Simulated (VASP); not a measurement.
Data:

```
CELL_PARAMETERS angstrom
      4.14646     0.00000     0.00000
      0.00000     4.14646     0.00000
      0.00000     0.00000     4.14646
ATOMIC_POSITIONS crystal
  Cs 0.00000 0.00000 0.00000
  Cl 0.50000 0.50000 0.50000
```

Method: MS2 meta-GGA, VASP's PBE PAW potentials (set 64) (plane waves; VASP 6.6.1). Settings: 520 eV cut-off, 7×7×7 Γ-centred mesh, tetrahedra with Blöchl corrections, potentials Cs_sv Cl.

Unless said otherwise, spin-orbit coupling is left out, though it shifts the bands of the heavy elements here.

Problem. Tabulate the total density of states (states/eV per cell) against energy (eV; zero at the valence-band maximum or, without a gap, the Fermi level).

Solution. 
(E (eV), DOS (states/eV)): (-9.96, 0.00); (-9.12, 0.00); (-8.40, 0.00); (-7.56, 0.00); (-6.72, 1.56); (-5.88, 4.40); (-5.16, 0.00); (-4.32, 0.00); (-3.48, 0.00); (-2.76, 0.00); (-1.92, 0.00); (-1.08, 0.01); (-0.36, 6.33); (0.48, 0.00); (1.32, 0.00); (2.16, 0.00); (2.88, 0.00); (3.72, 0.00); (4.56, 0.00); (5.28, 0.00); (6.12, 0.19); (6.96, 2.86); (7.80, 2.52)The run held only 12 bands, few of them empty, so the density at the upper end of the table can be too low: higher conduction bands are missing there.
Within 2 eV below the valence-band maximum the largest weight inside VASP's projection spheres is Cl p.

The compound is CsCl in the CsCl type structure. It was relaxed first.
